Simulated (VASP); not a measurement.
All values below come from PBEsol GGA, VASP's PBE PAW potentials (set 64) (plane waves; VASP 6.6.1).

VASP input:

**INCAR**
```
SYSTEM = Cu
PREC = Accurate
ENCUT = 300
EDIFF = 1E-6
NELM = 100
ALGO = Normal
LREAL = Auto
LASPH = .TRUE.
ISMEAR = 1
SIGMA = 0.05
GGA = PS
LMAXMIX = 4
LWAVE = .FALSE.
LCHARG = .FALSE.
ISIF = 2
```

**POSCAR**
```
Cu
1
    3.6074800000     0.0000000000     0.0000000000
    0.0000000000     5.1017480000     0.0000000000
    0.0000000000     0.0000000000    20.8536830000
Cu
16
Direct
  0.0000000000   0.6250000000   0.3483690000
  0.5000000000   0.3750000000   0.2877190000
  0.0000000000   0.1250000000   0.3483690000
  0.5000000000   0.8750000000   0.2877190000
  0.0000000000   0.1250000000   0.4696720000
  0.5000000000   0.8750000000   0.4090210000
  0.0000000000   0.6250000000   0.4696720000
  0.5000000000   0.3750000000   0.4090210000
  0.0000000000   0.6250000000   0.5909750000
  0.5000000000   0.3750000000   0.5303230000
  0.0000000000   0.1250000000   0.5909750000
  0.5000000000   0.8750000000   0.5303230000
  0.0000000000   0.1250000000   0.7122810000
  0.5000000000   0.8750000000   0.6516310000
  0.0000000000   0.6250000000   0.7122810000
  0.5000000000   0.3750000000   0.6516310000
```

**KPOINTS**
```
Automatic mesh
0
Gamma
 5 3 1
0 0 0
```

POTCAR, in this order: Cu (PBE.64 set). Program: vasp_std.

The run wrote:

File OSZICAR:
```
       N       E                     dE             d eps       ncg     rms          rms(c)
DAV:   1     0.145834616091E+04    0.14583E+04   -0.55362E+04  1268   0.160E+03
DAV:   2     0.109301390146E+03   -0.13490E+04   -0.13085E+04  1260   0.402E+02
DAV:   3    -0.717771322616E+02   -0.18108E+03   -0.16459E+03  1295   0.194E+02
DAV:   4    -0.798079899270E+02   -0.80309E+01   -0.78901E+01  1375   0.557E+01
DAV:   5    -0.800211890453E+02   -0.21320E+00   -0.21275E+00  1512   0.763E+00    0.318E+01
DAV:   6    -0.706867155850E+02    0.93345E+01   -0.18413E+02  1376   0.132E+02    0.168E+01
DAV:   7    -0.640796151041E+02    0.66071E+01   -0.32980E+01  1472   0.709E+01    0.436E+00
DAV:   8    -0.641871404352E+02   -0.10753E+00   -0.57586E+00  1480   0.424E+01    0.205E+00
DAV:   9    -0.641847427195E+02    0.23977E-02   -0.13494E+00  1560   0.145E+01    0.224E+00
DAV:  10    -0.641379721534E+02    0.46771E-01   -0.19889E-01  1424   0.109E+01    0.159E+00
DAV:  11    -0.640959162159E+02    0.42056E-01   -0.20280E-01  1440   0.718E+00    0.334E-01
DAV:  12    -0.640974532032E+02   -0.15370E-02   -0.46129E-02  1488   0.312E+00    0.232E-01
DAV:  13    -0.640965822172E+02    0.87099E-03   -0.12205E-02  1320   0.177E+00    0.129E-01
DAV:  14    -0.640962602808E+02    0.32194E-03   -0.22600E-03  1536   0.565E-01    0.991E-02
DAV:  15    -0.640957704678E+02    0.48981E-03   -0.16938E-03  1470   0.439E-01    0.459E-02
DAV:  16    -0.640955715740E+02    0.19889E-03   -0.36229E-04  1400   0.326E-01    0.241E-02
DAV:  17    -0.640956222161E+02   -0.50642E-04   -0.45720E-04  1349   0.250E-01    0.515E-02
DAV:  18    -0.640958025736E+02   -0.18036E-03   -0.55357E-04  1383   0.263E-01    0.331E-02
DAV:  19    -0.640959246179E+02   -0.12204E-03   -0.51531E-05  1374   0.992E-02    0.245E-02
DAV:  20    -0.640960546642E+02   -0.13005E-03   -0.11319E-04  1350   0.969E-02    0.129E-02
DAV:  21    -0.640960932776E+02   -0.38613E-04   -0.26962E-05  1336   0.522E-02    0.455E-03
DAV:  22    -0.640961046694E+02   -0.11392E-04   -0.26653E-06   951   0.206E-02    0.776E-04
DAV:  23    -0.640961082503E+02   -0.35809E-05   -0.42196E-07   792   0.671E-03    0.867E-04
DAV:  24    -0.640961090389E+02   -0.78863E-06   -0.18893E-07   814   0.625E-03
   1 F= -.64096109E+02 E0= -.64094140E+02  d E =-.590696E-02
```

### OUTCAR
```
------------------------ aborting loop because EDIFF is reached ----------------------------------------
  FORCE on cell =-STRESS in cart. coord.  units (eV):
  Direction    XX          YY          ZZ          XY          YZ          ZX
  --------------------------------------------------------------------------------------
  Total      -13.7719380    -12.2133685     -9.6294920     -0.0000000      0.0000000      0.0000000
  in kB      -57.4910101    -50.9847557    -40.1983526     -0.0000000      0.0000000      0.0000000
  external PRESSURE =     -49.5580394 kB  Pullay stress =       0.0000000 kB
  volume of cell :      383.80
      direct lattice vectors                 reciprocal lattice vectors
     3.607480000  0.000000000  0.000000000     0.277201814  0.000000000  0.000000000
     0.000000000  5.101748000  0.000000000     0.000000000  0.196011249  0.000000000
     0.000000000  0.000000000 20.853683000     0.000000000  0.000000000  0.047953160
 POSITION                                       TOTAL-FORCE (eV/Angst)
 -----------------------------------------------------------------------------------
      0.00000      3.18859      7.26478        -0.000000      0.000000     -0.355941
      1.80374      1.91316      6.00000         0.000000      0.000000      0.579554
      0.00000      0.63772      7.26478        -0.000000     -0.000000     -0.355941
      1.80374      4.46403      6.00000         0.000000     -0.000000      0.579554
      0.00000      0.63772      9.79439         0.000000      0.000000     -0.015082
      1.80374      4.46403      8.52959         0.000000      0.000000      0.047740
      0.00000      3.18859      9.79439         0.000000     -0.000000     -0.015082
      1.80374      1.91316      8.52959         0.000000      0.000000      0.047740
      0.00000      3.18859     12.32401        -0.000000     -0.000000     -0.047740
      1.80374      1.91316     11.05919        -0.000000     -0.000000      0.015082
      0.00000      0.63772     12.32401        -0.000000     -0.000000     -0.047740
      1.80374      4.46403     11.05919        -0.000000      0.000000      0.015082
      0.00000      0.63772     14.85368        -0.000000      0.000000     -0.579554
      1.80374      4.46403     13.58891         0.000000      0.000000      0.355941
      0.00000      3.18859     14.85368        -0.000000      0.000000     -0.579554
      1.80374      1.91316     13.58891         0.000000     -0.000000      0.355941
 -----------------------------------------------------------------------------------
    total drift:                               -0.000000      0.000000      0.174055
  FREE ENERGIE OF THE ION-ELECTRON SYSTEM (eV)
  ---------------------------------------------------
  free  energy   TOTEN  =       -64.0961090389 eV

  energy  without entropy=      -64.0902020816  energy(sigma->0) =      -64.09414005
```
(Selected blocks of OUTCAR.)

OUTCAR:
```
 val. band max:        1.3948690075   @ k =   0.0000   0.3333   0.0000

 cond. band min:       1.4022080680   @ k =   0.4000   0.3333   0.0000


 Fermi energy:         1.3981178666

 k-point     1 :       0.0000    0.0000    0.0000
  band No.  band energies     occupation
      1      -7.7097      2.00000
      2      -6.7549      2.00000
      3      -5.3093      2.00000
      4      -3.7739      2.00000
      5      -3.4328      2.00000
      6      -3.4325      2.00000
      7      -3.3527      2.00000
      8      -3.2780      2.00000
      9      -3.2754      2.00000
     10      -3.1584      2.00000
     11      -3.1514      2.00000
     12      -2.9921      2.00000
     13      -2.9578      2.00000
     14      -2.9574      2.00000
     15      -2.9380      2.00000
     16      -2.8169      2.00000
     17      -2.6930      2.00000
     18      -2.6924      2.00000
     19      -2.5596      2.00000
     20      -2.4327      2.00000
     21      -2.3336      2.00000
     22      -2.3331      2.00000
     23      -2.3305      2.00000
     24      -2.3261      2.00000
     25      -2.1710      2.00000
     26      -2.0646      2.00000
     27      -2.0623      2.00000
     28      -1.8858      2.00000
     29      -1.8110      2.00000
     30      -1.8095      2.00000
     31      -1.8067      2.00000
     32      -1.7808      2.00000
     33      -1.7728      2.00000
     34      -1.7691      2.00000
     35      -1.5826      2.00000
     36      -1.5738      2.00000
     37      -1.5522      2.00000
     38      -1.5477      2.00000
     39      -1.5381      2.00000
     40      -1.5348      2.00000
     41      -1.3943      2.00000
     42      -1.3404      2.00000
     43      -1.3183      2.00000
     44      -1.1937      2.00000
     45      -1.0962      2.00000
     46      -1.0775      2.00000
     47      -1.0732      2.00000
     48      -0.9893      2.00000
     49      -0.9841      2.00000
     50      -0.9100      2.00000
     51      -0.8831      2.00000
...
```

At this cut-off the stress carries a Pulay error, which pulls relaxed volumes low. The cell holds a wide vacuum, so values per volume refer to the whole cell.

The cell is a slab of ordinary fcc copper with vacuum. Its atoms were not relaxed, so sizeable forces remain on the surface layers.
